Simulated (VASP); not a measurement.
Level of theory: PBE GGA, VASP's PBE PAW potentials (set 64) (plane waves; VASP 6.6.1).

VASP input:

INCAR:
```
! general
SYSTEM   =  W16
PREC     =  Normal
ENCUT    =  400
LREAL    =  .False.
LASPH    =  .True.

! electronic loop
EDIFF    =  1E-5   ! SCF stop (eV)
NELM     =  100
NELMIN   =  4
ALGO     =  Normal   ! blocked Davidson
LMAXMIX  =  6

! smearing
ISMEAR   =  1   ! Methfessel-Paxton
SIGMA    =  0.1

! functional
GGA      =  PE   ! PBE

! ions
IBRION   =  2
NSW      =  50   ! most ionic steps
ISIF     =  2   ! forces and stress, cell fixed
EDIFFG   =  -0.03   ! ionic stop

! output
LWAVE    =  .True.
LCHARG   =  .False.

! other
LDIPOL   =  .True.
IDIPOL   =  3
DIPOL    =  0.5 0.5 0.5
```

File POSCAR:
```
W16
1.0
  6.3448992463   0.0000000000   0.0000000000
  3.1724496231   4.4865214264   0.0000000000
  0.0000000000   0.0000000000  20.7849381959
W
16
direct
 -0.2500000000   0.5000000000   0.3381090000
  0.2500000000   0.5000000000   0.3381090000
 -0.2500000000   1.0000000000   0.3381090000
  0.2500000000   1.0000000000   0.3381090000
  0.0000000000   0.0000000000   0.4460360000
  0.5000000000   0.0000000000   0.4460360000
  0.0000000000   0.5000000000   0.4460360000
  0.5000000000   0.5000000000   0.4460360000
 -0.2500000000   0.5000000000   0.5539640000
  0.2500000000   0.5000000000   0.5539640000
 -0.2500000000   1.0000000000   0.5539640000
  0.2500000000   1.0000000000   0.5539640000
  0.0000000000   0.0000000000   0.6618910000
  0.5000000000   0.0000000000   0.6618910000
  0.0000000000   0.5000000000   0.6618910000
  0.5000000000   0.5000000000   0.6618910000
```

File KPOINTS:
```
Automatic mesh
0
Gamma
5 6 1
0 0 0
```

POTCAR, in this order: W (PBE.64 set). Program: vasp_std.

### Question
What will the output report for the number of irreducible k-points (NKPTS), largest plane-wave count, number of space-group operations, FFT grid (NGX, NGY, NGZ)?

### Answer

```json
{
  "number of irreducible k-points (NKPTS)": "16",
  "largest_plane_wave_count": "10848",
  "number_of_space_group_operations": "8",
  "FFT grid (NGX, NGY, NGZ)": "32 × 28 × 108"
}
```

The cell is a thin slab with vacuum, built from W (bcc): (110) face.
